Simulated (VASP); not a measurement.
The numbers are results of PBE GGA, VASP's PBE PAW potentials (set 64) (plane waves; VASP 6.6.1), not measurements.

VASP input:

**INCAR**
```
# general
SYSTEM =CsSnBr3
PREC   =Accurate
ENCUT  =300   # plane-wave cut-off (eV)
LREAL  =F
LASPH  =T   # aspherical one-centre terms

# electronic loop
EDIFF  =1E-6
NELM   =100   # most electronic steps
ALGO   =Normal   # blocked Davidson
LMAXMIX=4   # l cut-off of mixed one-centre charges

# smearing
ISMEAR =0   # Gaussian
SIGMA  =0.01

# functional
GGA    =PE

# ions
ISIF   =2   # forces and stress, cell fixed

# output
LWAVE  =F
LCHARG =F
```

**KPOINTS**
```
kpoints
0
G
  3 3 3
```

### POSCAR
```
CsSnBr3
11.678020
  0.5000000000   0.0000000000   0.0000000000
  0.0000000000   0.5000000000   0.0000000000
  0.0000000000   0.0000000000   0.5000000000
Cs Sn Br
1 1 3
Cartesian
  0.0000000000   0.0000000000   0.0000000000
  0.2500000000   0.2500000000   0.2500000000
  0.2500000000   0.0000000000   0.2500000000
  0.0000000000   0.2500000000   0.2500000000
  0.2500000000   0.2500000000   0.0000000000
```

POTCAR, in this order: Cs_sv Sn_d Br (PBE.64 set). Program: vasp_std.

### Question
What will the output report for the number of irreducible k-points (NKPTS), largest plane-wave count, number of space-group operations, FFT grid (NGX, NGY, NGZ)?

### Answer

The number of irreducible k-points (NKPTS) is 4, the largest plane-wave count is 2373 and the number of space-group operations is 48. The FFT grid (NGX, NGY, NGZ) is 36 × 36 × 36.

The structure comes from a computed database's CsSnBr3 entry (Pm-3m); how it stands against other phases isn't given here. The cell was not relaxed at this level.
